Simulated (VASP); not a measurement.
CsRe: equation of state with PBE

CsRe:

```
Cs Re
1.0
     0.00000    3.12613    3.12613
     3.12613    0.00000    3.12613
     3.12613    3.12613    0.00000
Cs Re
1 1
Direct
  0.25000 0.25000 0.25000
  0.00000 0.00000 0.00000
```

The cell was built by a generator and needn't be a form met in nature.

```json
{"Program": "VASP 6.6.1", "Task": "equation of state", "Functional": "PBE", "Potentials or basis": "VASP PAW PBE potentials, release 64 (Cs_sv, Re)", "Cutoff": "520 eV", "k mesh": "7 × 7 × 7", "Occupations": "fermi-dirac, width 0.05 eV", "Spin": "no spin polarisation"}
```

| Property | Result |
| --- | --- |
| Equilibrium volume | 34.04 Å³/atom (rough: see the caveat) |
| Bulk modulus | 21 GPa (rough) |

Energy against volume, from the lowest point:
```csv
volume (Å³/atom),energy (meV/atom)
28.718,68.72
29.329,50.24
29.940,35.13
30.551,22.76
31.162,12.89
31.773,5.37
32.384,0.00
```

All runs of the series together: 2.3 min on 1 thread of Intel(R) Xeon(R) Platinum 8259CL CPU @ 2.50GHz (Skylake/Cascade Lake), with other jobs on the host.

Caveat: the fit is doubtful: noisy points or a state that changes with volume; the minimum lies near or beyond the end of the volumes run. Spin-orbit coupling is left out, which matters for the levels of Cs, Re.
